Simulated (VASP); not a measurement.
# MoCS2O in VASP: further runs

One slab, MoCS2O, is run at these levels: PBE+D3(BJ); tasks: single point.

Program: VASP 6.6.1. These are calculated values, not measurements. Logs are shortened: lines on timing, memory, paths and dates and some standing lists are left out, and cuts for length are marked.

### 1 The cell of the first run

The cell holds a slab with vacuum, 5 atoms: a = 3.135 Å, b = 3.135 Å, c = 21.769 Å, α = 90.00°, β = 90.00°, γ = 120.00°.

The cell was built by a generator and needn't be a form met in nature.

### 2 Single point, PBE+D3(BJ) (CO held 2.90 Å above the top plane over (0/6, 1/6) of the surface cell)

INCAR

```
PREC = Accurate ; ENCUT = 520
EDIFF = 1E-6 ; ISMEAR = 0
SIGMA = 0.1 ; LREAL = F
LASPH = T ; NELM = 100
ALGO = Fast ; ISIF = 2
LWAVE = F ; LCHARG = F
LDIPOL = T ; IDIPOL = 3
DIPOL = 0.5 0.5 0.351 ; GGA = PE
IVDW = 12 ; NBANDS = 26
```

KPOINTS

```
Automatic mesh
0
Gamma
  9 9 1
```

POSCAR

```
MoCS2O
1.0
    3.1348070126      0.0000000000      0.0000000000
   -1.5674035063      2.7148225088      0.0000000000
    0.0000000000      0.0000000000     21.7688988493
Mo S O C
1 2 1 1
Direct
    0.0000000000      0.0000000000      0.2576818177
    0.3333333333      0.6666666667      0.3316152507
    0.6666666667      0.3333333333      0.1837483847
    0.3333333333      0.8333333333      0.4648328296
    0.3333333333      0.8333333333      0.5176604902
```

Potentials or basis: VASP PAW PBE potentials, release 64 (Mo_sv, S, O, C).

Run with:

```console
$ cat potpaw_PBE.64/Mo_sv/POTCAR potpaw_PBE.64/S/POTCAR potpaw_PBE.64/O/POTCAR potpaw_PBE.64/C/POTCAR > POTCAR
$ mpirun -np 1 vasp_std > vasp.out
```

OUTCAR:

```text
PREC = Accurate
   ENCUT = 520
   EDIFF = 1E-6
   ISMEAR = 0
   LREAL = F
   LASPH = T
   NELM = 100
   ISIF = 2
   GGA = PE
   IVDW = 12
 IVDW          = 12

 ion  position               nearest neighbor table
   1  0.000  0.000  0.258-   2 2.42   3 2.42   2 2.42   3 2.42   2 2.42   3 2.42
   2  0.333  0.667  0.332-   1 2.42   1 2.42   1 2.42
   3  0.667  0.333  0.184-   1 2.42   1 2.42   1 2.42
   4  0.333  0.833  0.465-   5 1.15
   5  0.333  0.833  0.518-   4 1.15

  LATTYP: Found a hexagonal cell.
 ALAT       =     3.1348070126
 C/A-ratio  =     6.9442548654

  Lattice vectors:

 A1 = (   3.1348070126,   0.0000000000,   0.0000000000)
 A2 = (  -1.5674035063,   2.7148225088,   0.0000000000)
 A3 = (   0.0000000000,   0.0000000000,  21.7688988493)

Analysis of symmetry for initial positions (statically):
=====================================================================
 Subroutine PRICEL returns:
 Original cell was already a primitive cell.

 Routine SETGRP: Setting up the symmetry group for a
 hexagonal supercell.

 Subroutine GETGRP returns: Found  1 space group operations
 (whereof  1 operations were pure point group operations)
 out of a pool of 24 trial point group operations.

The static configuration has the point symmetry C_1 .

Analysis of symmetry for dynamics (positions and initial velocities):
=====================================================================
 Subroutine PRICEL returns:
 Original cell was already a primitive cell.

 Routine SETGRP: Setting up the symmetry group for a
 hexagonal supercell.

 Subroutine GETGRP returns: Found  1 space group operations
 (whereof  1 operations were pure point group operations)
 out of a pool of 24 trial point group operations.

The dynamic configuration has the point symmetry C_1 .

 Subroutine INISYM returns: Found  1 space group operations
 (whereof  1 operations are pure point group operations),
 and found     1 'primitive' translations

----------------------------------------------------------------------------------------

                                     Primitive cell

  volume of cell :     185.2630

  direct lattice vectors                    reciprocal lattice vectors
     3.134807013  0.000000000  0.000000000     0.318998904  0.184174103  0.000000000
    -1.567403506  2.714822509  0.000000000     0.000000000  0.368348206  0.000000000
     0.000000000  0.000000000 21.768898849     0.000000000  0.000000000  0.045937096

[... 98 lines left out ...]
   TEBEG  =    0.0;   TEEND  =   0.0 temperature during run
   PSTRESS=    0.0 pullay stress
   NELECT =      36.0000    total number of electrons
   NUPDOWN=      -1.0000    fix difference up-down
   EMIN   =  10.00;   EMAX   =-10.00  energy-range for DOS
   EFERMI =   0.00;   METHOD = LEGACY
   ISMEAR =     0;   SIGMA  =   0.10  broadening in eV -4-tet -1-fermi 0-gaus
   EFERMI_NEDOS =   21; number of points for ismear=-14 and -15
   IALGO  =     68    algorithm
   IMIX   =      4    mixing-type and parameters
     AMIX     =   0.40;   BMIX     =  1.00
     AMIX_MAG =   1.60;   BMIX_MAG =  1.00
  volume/ion in A,a.u.               =      37.05       250.04
  Fermi-wavevector in a.u.,A,eV,Ry     =   0.948228  1.791891 12.233492  0.899136
  Thomas-Fermi vector in A             =   2.076396
   LORBIT       =      0    0 simple, 1 ext, 2 COOP (PROOUT), +10 PAW based schemes
   GGA     = PE    functional components
   LHFCALC =     F    Hartree Fock is set to
   AEXX    =    0.0000 exact exchange contribution
   IVDW    =    12    specifies the selected vdW correction
   LEPSILON=     F    determine dielectric tensor
   LRPA    =     F    only Hartree local field effects (RPA)
 non-spin polarized calculation
 RMM-DIIS sequential band-by-band and
 Gauss-broadening in eV      SIGMA  =   0.10
  energy-cutoff  :      520.00
  volume of cell :      185.26
 maximum number of plane-waves:      5026
   NGX = 11   NGY = 11   NGZ = 81

 dipolmoment           0.000000      0.000000     -0.001453 electrons x Angstroem

 number of electron      36.0000002 magnetization

 dipolmoment           0.000000      0.000000      0.008521 electrons x Angstroem

 Free energy of the ion-electron system (eV)
  ---------------------------------------------------
  ext. energy  EPLUGINS =         0.00000000
  ---------------------------------------------------
  free energy    TOTEN  =       -35.53877256 eV

  energy without entropy =      -35.53416326  energy(sigma->0) =      -35.53646791

 E-fermi :  -0.4929     XC(G=0):  -4.9302

 val. band max:       -0.6655110299   @ k =   0.2222   0.2222   0.0000
 cond. band min:      -0.4743034899   @ k =   0.0000   0.0000   0.0000
 fundamental gap:      0.1912075401
 Fermi energy:        -0.4929298922

 k-point     1 :       0.0000    0.0000    0.0000
  band No.  band energies     occupation
      1     -62.1773      2.00000
      2     -36.2547      2.00000
      3     -36.1222      2.00000
      4     -36.1212      2.00000
      5     -25.4367      2.00000
      6     -15.3926      2.00000
[... 685 lines left out ...]
     25       5.9318      0.00000
     26       6.3527      0.00000

 [... further k-points ...]

------------------------ aborting loop because EDIFF is reached ----------------------------------------

 vacuum level on the upper side and lower side of the slab       (xc-potential included)         0.022        -0.099

 Edisp (eV)   -1.19492

 E8    (eV) :    -0.4818

  FORCE on cell =-STRESS in cart. coord.  units (eV):
  Direction    XX          YY          ZZ          XY          YZ          ZX
  --------------------------------------------------------------------------------------
  -------------------------------------------------------------------------------------
  Total       0.55012     0.59775    -0.18730    -0.01298     0.19990    -0.12158
  in kB       4.75752     5.16944    -1.61976    -0.11222     1.72879    -1.05144
  external pressure =        2.77 kB  Pullay stress =        0.00 kB

 VOLUME and BASIS-vectors are now :
 -----------------------------------------------------------------------------
  energy-cutoff  :      520.00
  volume of cell :      185.26
      direct lattice vectors                 reciprocal lattice vectors
     3.134807013  0.000000000  0.000000000     0.318998904  0.184174103  0.000000000
    -1.567403506  2.714822509  0.000000000     0.000000000  0.368348206  0.000000000
     0.000000000  0.000000000 21.768898849     0.000000000  0.000000000  0.045937096

 POSITION                                       TOTAL-FORCE (eV/Angst)
 -----------------------------------------------------------------------------------
      0.00000      0.00000      5.60945         0.006732     -0.007743      0.012443
     -0.00000      1.80988      7.21890         0.034624     -0.058994     -0.344347
      1.56740      0.90494      4.00000         0.000287     -0.001645      0.040742
     -0.26123      2.26235     10.11890        -0.051083      0.082372      0.991272
     -0.26123      2.26235     11.26890         0.009440     -0.013990     -0.700110
 -----------------------------------------------------------------------------------
    total drift:                               -0.000007      0.000014     -0.002208

  FREE ENERGIE OF THE ION-ELECTRON SYSTEM (eV)
  ---------------------------------------------------
  free  energy   TOTEN  =       -36.7336887108 eV

  energy  without entropy=      -36.7290794146  energy(sigma->0) =      -36.73138406

 vacuum level on the upper side and lower side of the slab         4.811         4.631
```

OSZICAR:

```text
N       E                     dE             d eps       ncg     rms          rms(c)
DAV:   1     0.255638585090E+03    0.25564E+03   -0.18377E+04  2540   0.115E+03
DAV:   2    -0.178685359250E+02   -0.27351E+03   -0.26516E+03  2778   0.274E+02
DAV:   3    -0.375116383447E+02   -0.19643E+02   -0.19362E+02  2818   0.706E+01
[... 14 lines left out ...]
RMM:  18    -0.355387350024E+02   -0.18519E-04   -0.74317E-06  2241   0.123E-02    0.313E-03
RMM:  19    -0.355387578213E+02   -0.22819E-04   -0.55715E-06  2138   0.721E-03    0.204E-03
RMM:  20    -0.355387639509E+02   -0.61296E-05   -0.10621E-06  1753   0.381E-03    0.188E-03
RMM:  21    -0.355387719169E+02   -0.79660E-05   -0.15636E-06  1608   0.352E-03    0.105E-03
RMM:  22    -0.355387725580E+02   -0.64109E-06   -0.24902E-07  1213   0.179E-03
   1 F= -.36733689E+02 E0= -.36731384E+02  d E =-.460930E-02
```

stdout:

```text
POSCAR found type information on POSCAR MoS O C
 POSCAR found :  4 types and       5 ions
 scaLAPACK will be used
 LDA part: xc-table for (Slater+PW92), standard interpolation
 POSCAR, INCAR and KPOINTS ok, starting setup
 FFT: planning ... GRIDC
 FFT: planning ... GRID_SOFT
 FFT: planning ... GRID
 WAVECAR not read
 entering main loop
```

Wall time 3.6 min (1 thread of Intel Xeon Platinum 8488C (Sapphire Rapids), shared host); peak memory 0.43 GiB.

Results:

```
Free energy                : -36.7337 eV
Largest force              : 0.996 eV/Å
Band gap on the k mesh     : none (metal or under the smearing width)
Dispersion energy per atom : -0.239 eV
```

Forces on the atoms (eV/Å):
```
Mo   0.007 -0.008  0.012
S    0.035 -0.059 -0.344
S    0.000 -0.002  0.041
O   -0.051  0.082  0.991
C    0.009 -0.014 -0.700
```

Levels at points of the mesh, in eV from the Fermi level:
```csv
k point,band 15,band 16,band 17,band 18,band 19,band 20,band 21,band 22
"(0.00, 0.00, 0.00)",-2.98,-1.02,-0.76,-0.76,0.02,0.02,3.29,3.30
```

Caveat: the standard files for N, O and F lose accuracy on very short bonds.

### 3 Single point, PBE+D3(BJ) (CO held 2.90 Å above the top plane over (0/6, 0/6) of the surface cell)

INCAR

```
ALGO = Fast
DIPOL = 0.5 0.5 0.351
EDIFF = 1E-6
ENCUT = 520
GGA = PE
IDIPOL = 3
ISIF = 2
ISMEAR = 0
IVDW = 12
LASPH = True
LCHARG = False
LDIPOL = True
LREAL = False
LWAVE = False
NBANDS = 26
NELM = 100
PREC = Accurate
SIGMA = 0.1
```

KPOINTS

```
k-points
0
Gamma
  9 9 1
```

Edit POSCAR of step 2 so:

```diff
@@ -11,3 +11,3 @@
     0.6666666667      0.3333333333      0.1837483847
-    0.3333333333      0.8333333333      0.4648328296
-    0.3333333333      0.8333333333      0.5176604902
+    0.3333333333      0.6666666667      0.4648328296
+    0.3333333333      0.6666666667      0.5176604902
```

Potentials or basis: VASP PAW PBE potentials, release 64 (Mo_sv, S, O, C).

Run with:

```console
$ cat potpaw_PBE.64/Mo_sv/POTCAR potpaw_PBE.64/S/POTCAR potpaw_PBE.64/O/POTCAR potpaw_PBE.64/C/POTCAR > POTCAR
$ mpirun -np 1 vasp_std > vasp.out
```

OUTCAR:

```text
EDIFF = 1E-6
   ENCUT = 520
   GGA = PE
   ISIF = 2
   ISMEAR = 0
   IVDW = 12
   LASPH = True
   LREAL = False
   NELM = 100
   PREC = Accurate
 IVDW          = 12

 ion  position               nearest neighbor table
   1  0.000  0.000  0.258-   2 2.42   3 2.42   2 2.42   3 2.42   2 2.42   3 2.42
   2  0.333  0.667  0.332-   1 2.42   1 2.42   1 2.42
   3  0.667  0.333  0.184-   1 2.42   1 2.42   1 2.42
   4  0.333  0.667  0.465-   5 1.15
   5  0.333  0.667  0.518-   4 1.15

  LATTYP: Found a hexagonal cell.
 ALAT       =     3.1348070126
 C/A-ratio  =     6.9442548654

  Lattice vectors:

 A1 = (   3.1348070126,   0.0000000000,   0.0000000000)
 A2 = (  -1.5674035063,   2.7148225088,   0.0000000000)
 A3 = (   0.0000000000,   0.0000000000,  21.7688988493)

Analysis of symmetry for initial positions (statically):
=====================================================================
 Subroutine PRICEL returns:
 Original cell was already a primitive cell.

 Routine SETGRP: Setting up the symmetry group for a
 hexagonal supercell.

 Subroutine GETGRP returns: Found  6 space group operations
 (whereof  6 operations were pure point group operations)
 out of a pool of 24 trial point group operations.

The static configuration has the point symmetry C_3v.

Analysis of symmetry for dynamics (positions and initial velocities):
=====================================================================
 Subroutine PRICEL returns:
 Original cell was already a primitive cell.

 Routine SETGRP: Setting up the symmetry group for a
 hexagonal supercell.

 Subroutine GETGRP returns: Found  6 space group operations
 (whereof  6 operations were pure point group operations)
 out of a pool of 24 trial point group operations.
[... 118 lines left out ...]
   LORBIT       =      0    0 simple, 1 ext, 2 COOP (PROOUT), +10 PAW based schemes
   GGA     = PE    functional components
   LHFCALC =     F    Hartree Fock is set to
   AEXX    =    0.0000 exact exchange contribution
   IVDW    =    12    specifies the selected vdW correction
   LEPSILON=     F    determine dielectric tensor
   LRPA    =     F    only Hartree local field effects (RPA)
 non-spin polarized calculation
 RMM-DIIS sequential band-by-band and
 Gauss-broadening in eV      SIGMA  =   0.10
  energy-cutoff  :      520.00
  volume of cell :      185.26
 maximum number of plane-waves:      5026
 NGX is ok and might be reduce to    24
   NGX = 11   NGY = 11   NGZ = 81

 dipolmoment           0.000000      0.000000     -0.003594 electrons x Angstroem

 number of electron      36.0000002 magnetization

 dipolmoment           0.000000      0.000000      0.004783 electrons x Angstroem

 Free energy of the ion-electron system (eV)
  ---------------------------------------------------
  ext. energy  EPLUGINS =         0.00000000
  ---------------------------------------------------
  free energy    TOTEN  =       -35.51557576 eV

  energy without entropy =      -35.51091006  energy(sigma->0) =      -35.51324291

 E-fermi :  -0.4576     XC(G=0):  -4.9265

 val. band max:       -0.6278077505   @ k =   0.2222   0.2222   0.0000
 cond. band min:      -0.4387600885   @ k =   0.0000   0.0000   0.0000
 fundamental gap:      0.1890476620
 Fermi energy:        -0.4575560294

 k-point     1 :       0.0000    0.0000    0.0000
  band No.  band energies     occupation
      1     -62.1408      2.00000
      2     -36.2188      2.00000
      3     -36.0849      2.00000
      4     -36.0849      2.00000
      5     -25.4762      2.00000
      6     -15.3579      2.00000
[... 337 lines left out ...]
     25       6.1979      0.00000
     26       8.0418      0.00000

------------------------ aborting loop because EDIFF is reached ----------------------------------------

 vacuum level on the upper side and lower side of the slab       (xc-potential included)        -0.016        -0.061

 Edisp (eV)   -1.19454

 E8    (eV) :    -0.4816

  FORCE on cell =-STRESS in cart. coord.  units (eV):
  Direction    XX          YY          ZZ          XY          YZ          ZX
  --------------------------------------------------------------------------------------
  -------------------------------------------------------------------------------------
  Total       0.55911     0.55911     0.08913    -0.00000     0.00000     0.00000
  in kB       4.83524     4.83524     0.77083    -0.00000     0.00000     0.00000
  external pressure =        3.48 kB  Pullay stress =        0.00 kB

 VOLUME and BASIS-vectors are now :
 -----------------------------------------------------------------------------
  energy-cutoff  :      520.00
  volume of cell :      185.26
      direct lattice vectors                 reciprocal lattice vectors
     3.134807013  0.000000000  0.000000000     0.318998904  0.184174103  0.000000000
    -1.567403506  2.714822509  0.000000000     0.000000000  0.368348206  0.000000000
     0.000000000  0.000000000 21.768898849     0.000000000  0.000000000  0.045937096

 POSITION                                       TOTAL-FORCE (eV/Angst)
 -----------------------------------------------------------------------------------
      0.00000      0.00000      5.60945         0.000000     -0.000000      0.005907
     -0.00000      1.80988      7.21890         0.000000      0.000000     -0.422058
      1.56740      0.90494      4.00000         0.000000     -0.000000      0.037929
     -0.00000      1.80988     10.11890        -0.000000     -0.000000      1.074101
     -0.00000      1.80988     11.26890         0.000000     -0.000000     -0.695878
 -----------------------------------------------------------------------------------
    total drift:                                0.000000     -0.000000     -0.002227

  FREE ENERGIE OF THE ION-ELECTRON SYSTEM (eV)
  ---------------------------------------------------
  free  energy   TOTEN  =       -36.7101168440 eV

  energy  without entropy=      -36.7054511460  energy(sigma->0) =      -36.70778399

 vacuum level on the upper side and lower side of the slab         4.768         4.668
```

Run time: 71 s. Hardware: 1 thread of Intel Xeon Platinum 8488C (Sapphire Rapids), shared host; peak memory 0.33 GiB.

Results:

- Free energy: -36.7101 eV
- Largest force: 1.074 eV/Å
- Band gap on the k mesh: none (metal or under the smearing width)
- Dispersion energy per atom: -0.239 eV

Forces in eV/Å, atoms in the order of the input:
```
Mo   0.000  0.000  0.006
S    0.000  0.000 -0.422
S    0.000  0.000  0.038
O    0.000  0.000  1.074
C    0.000  0.000 -0.696
```

Caveat: the standard files for N, O and F lose accuracy on very short bonds.
